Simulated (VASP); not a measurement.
Enthalpies of SrTe started in several structure types, each of which keeps its space group, in meV/atom over the rock salt form. These are PBEsol GGA, VASP's PBE PAW potentials (set 64) (plane waves; VASP) values and carry that method's errors.

```tsv
P (GPa)	rock salt	zinc blende	CsCl type
0	0	341	212
5	0	710	109
10	0	1004	20
20	0	1481	-138
30	0	1875	-274
45	0	2374	-451
```

### Question
Which of these forms is stable at each pressure?

### Answer
The rock salt form is lowest at zero pressure; CsCl type takes over from rock salt near 11 GPa (by linear interpolation, static lattice, among these forms alone).

Structures that changed their space group on the way, and pressures that one of them lacks, are left out.
